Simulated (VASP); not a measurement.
Level of theory: r2SCAN meta-GGA, VASP's PBE PAW potentials (set 64) (plane waves; VASP).

A VASP calculation is set up with these files.

KPOINTS:
```
Automatic mesh
0
Gamma
4 4 4
0 0 0
```

### INCAR
```
# general
SYSTEM  = K3IO
PREC    = Accurate
ENCUT   = 520
LREAL   = .False.
LASPH   = .True.

# electronic loop
EDIFF   = 1E-6
NELM    = 100
ALGO    = Normal
LMAXMIX = 4
LMIXTAU = .True.

# smearing
ISMEAR  = 0
SIGMA   = 0.05

# functional
METAGGA = R2SCAN

# ions
IBRION  = 2
NSW     = 60
ISIF    = 3
EDIFFG  = -0.02

# output
LWAVE   = .False.
LCHARG  = .False.
```

**POSCAR**
```
K3IO
1
    5.2794164172     0.0000000000     0.0000000000
    0.0000000000     5.2794164172     0.0000000000
   -0.0000000000    -0.0000000000     5.2794164172
K I O
3 1 1
Direct
  0.5000000000   0.0000000000   0.0000000000
  0.0000000000   0.5000000000   0.0000000000
  0.0000000000   0.0000000000   0.5000000000
  0.5000000000   0.5000000000   0.5000000000
  0.0000000000   0.0000000000   0.0000000000
```

POTCAR, in this order: K_sv I O (PBE.64 set). Program: vasp_std.

What VASP printed:

File OSZICAR:
```
       N       E                     dE             d eps       ncg     rms          rms(c)
DAV:   1     0.260127891990E+03    0.26013E+03   -0.18847E+04   480   0.151E+03
DAV:   2    -0.459976147660E+02   -0.30613E+03   -0.30129E+03   632   0.407E+02
DAV:   3    -0.710544209585E+02   -0.25057E+02   -0.25019E+02   728   0.988E+01
DAV:   4    -0.718300921619E+02   -0.77567E+00   -0.77436E+00   720   0.174E+01
DAV:   5    -0.718587717550E+02   -0.28680E-01   -0.28678E-01   696   0.244E+00    0.113E+01
DAV:   6    -0.594392451988E+02    0.12420E+02   -0.23346E+01   576   0.249E+01    0.625E+00
DAV:   7    -0.551355638782E+02    0.43037E+01   -0.25688E+00   616   0.101E+01    0.411E+00
DAV:   8    -0.591769328835E+02   -0.40414E+01   -0.12282E+00   520   0.818E+00    0.141E+00
DAV:   9    -0.552188146208E+02    0.39581E+01   -0.10265E+00   504   0.722E+00    0.634E-01
DAV:  10    -0.556447544360E+02   -0.42594E+00   -0.40598E-01   544   0.491E+00    0.412E-01
DAV:  11    -0.556602564916E+02   -0.15502E-01   -0.23617E-02   656   0.880E-01    0.314E-01
DAV:  12    -0.556647098407E+02   -0.44533E-02   -0.26509E-02   512   0.111E+00    0.258E-01
DAV:  13    -0.556705507382E+02   -0.58409E-02   -0.42547E-02   528   0.161E+00    0.118E-01
DAV:  14    -0.556798655303E+02   -0.93148E-02   -0.53827E-03   520   0.715E-01    0.132E-01
DAV:  15    -0.556803866528E+02   -0.52112E-03   -0.18701E-03   544   0.297E-01    0.114E-01
DAV:  16    -0.556794223817E+02    0.96427E-03   -0.70499E-04   536   0.256E-01    0.791E-02
DAV:  17    -0.556805047966E+02   -0.10824E-02   -0.14109E-03   512   0.306E-01    0.248E-02
DAV:  18    -0.556805458543E+02   -0.41058E-04   -0.42481E-05   624   0.462E-02    0.212E-02
DAV:  19    -0.556805203872E+02    0.25467E-04   -0.74144E-06   544   0.172E-02    0.136E-02
DAV:  20    -0.556805225566E+02   -0.21694E-05   -0.29130E-06   448   0.869E-03    0.110E-02
DAV:  21    -0.556805833538E+02   -0.60797E-04   -0.33453E-05   520   0.530E-02    0.365E-03
DAV:  22    -0.556805979929E+02   -0.14639E-04   -0.45239E-06   504   0.195E-02    0.556E-03
DAV:  23    -0.556805983466E+02   -0.35376E-06   -0.42329E-07   392   0.506E-03
   1 F= -.55680598E+02 E0= -.55680598E+02  d E =-.556806E+02
       N       E                     dE             d eps       ncg     rms          rms(c)
DAV:   1    -0.556937490128E+02   -0.13151E-01   -0.33273E-01   480   0.509E+00    0.699E-01
DAV:   2    -0.556842808109E+02    0.94682E-02   -0.42386E-02   640   0.142E+00    0.296E-01
DAV:   3    -0.556819310415E+02    0.23498E-02   -0.54693E-03   728   0.577E-01    0.142E-01
DAV:   4    -0.556815814759E+02    0.34957E-03   -0.15942E-03   592   0.343E-01    0.955E-02
DAV:   5    -0.556810856570E+02    0.49582E-03   -0.12180E-03   496   0.305E-01    0.494E-02
DAV:   6    -0.556818105807E+02   -0.72492E-03   -0.90887E-04   544   0.222E-01    0.180E-02
DAV:   7    -0.556817959710E+02    0.14610E-04   -0.54746E-05   552   0.721E-02    0.154E-02
DAV:   8    -0.556818188722E+02   -0.22901E-04   -0.17204E-05   648   0.243E-02    0.827E-03
DAV:   9    -0.556818289731E+02   -0.10101E-04   -0.10539E-05   504   0.330E-02    0.379E-03
DAV:  10    -0.556818284490E+02    0.52407E-06   -0.51921E-06   480   0.172E-02
   2 F= -.55681828E+02 E0= -.55681828E+02  d E =-.123010E-02
       N       E                     dE             d eps       ncg     rms          rms(c)
DAV:   1    -0.556881220550E+02   -0.62931E-02   -0.16843E-01   488   0.362E+00    0.499E-01
DAV:   2    -0.556833286332E+02    0.47934E-02   -0.22302E-02   640   0.101E+00    0.211E-01
DAV:   3    -0.556821456033E+02    0.11830E-02   -0.28946E-03   728   0.410E-01    0.104E-01
DAV:   4    -0.556819423721E+02    0.20323E-03   -0.90834E-04   608   0.254E-01    0.682E-02
DAV:   5    -0.556817291209E+02    0.21325E-03   -0.62491E-04   496   0.215E-01    0.378E-02
DAV:   6    -0.556820582716E+02   -0.32915E-03   -0.47022E-04   560   0.154E-01    0.127E-02
DAV:   7    -0.556820553772E+02    0.28944E-05   -0.26038E-05   544   0.494E-02    0.115E-02
DAV:   8    -0.556820639847E+02   -0.86075E-05   -0.11408E-05   592   0.179E-02    0.452E-03
DAV:   9    -0.556820681509E+02   -0.41662E-05   -0.55913E-06   488   0.223E-02    0.368E-03
DAV:  10    -0.556820678475E+02    0.30344E-06   -0.27405E-06   416   0.126E-02
   3 F= -.55682068E+02 E0= -.55682068E+02  d E =-.146950E-02
```

OUTCAR:
```
------------------------ aborting loop because EDIFF is reached ----------------------------------------
  FORCE on cell =-STRESS in cart. coord.  units (eV):
  Direction    XX          YY          ZZ          XY          YZ          ZX
  --------------------------------------------------------------------------------------
  Total       -0.0049103     -0.0049103     -0.0049103     -0.0000000     -0.0000000     -0.0000000
  in kB       -0.0528203     -0.0528203     -0.0528203     -0.0000000     -0.0000000     -0.0000000
  external PRESSURE =      -0.0528203 kB  Pullay stress =       0.0000000 kB
  volume of cell :      148.94
      direct lattice vectors                 reciprocal lattice vectors
     5.300761579 -0.000000000 -0.000000000     0.188652137  0.000000000 -0.000000000
    -0.000000000  5.300761579 -0.000000000     0.000000000  0.188652137  0.000000000
     0.000000000 -0.000000000  5.300761579     0.000000000  0.000000000  0.188652137
 POSITION                                       TOTAL-FORCE (eV/Angst)
 -----------------------------------------------------------------------------------
      2.65038     -0.00000     -0.00000         0.000000      0.000000      0.000000
     -0.00000      2.65038     -0.00000         0.000000      0.000000      0.000000
      0.00000     -0.00000      2.65038         0.000000     -0.000000      0.000000
      2.65038      2.65038      2.65038        -0.000000     -0.000000      0.000000
      0.00000      0.00000      0.00000         0.000000      0.000000      0.000000
 -----------------------------------------------------------------------------------
    total drift:                               -0.000000      0.000000     -0.000000
  FREE ENERGIE OF THE ION-ELECTRON SYSTEM (eV)
  ---------------------------------------------------
  free  energy   TOTEN  =       -55.6820678475 eV

  energy  without entropy=      -55.6820678475  energy(sigma->0) =      -55.68206785

 reached required accuracy - stopping structural energy minimisation
```
(Selected blocks of OUTCAR.)

CONTCAR:
```
K3IO
   1.00000000000000
     5.3007615791079186   -0.0000000000000000   -0.0000000000000000
    -0.0000000000000000    5.3007615791079186   -0.0000000000000000
     0.0000000000000000   -0.0000000000000000    5.3007615791079186
  K               I               O
     3     1     1
Direct
     0.5000000000000000    0.0000000000000000    0.0000000000000000
     0.0000000000000000    0.5000000000000000    0.0000000000000000
     0.0000000000000000    0.0000000000000000    0.5000000000000000
     0.5000000000000000    0.5000000000000000    0.5000000000000000
     0.0000000000000000    0.0000000000000000    0.0000000000000000
```

The structure comes from a computed database's K3IO entry (Pm-3m); how it stands against other phases isn't given here. This run relaxes it. Symmetry was kept, so distortions that lower it aren't found. The start is the result of an earlier pass.
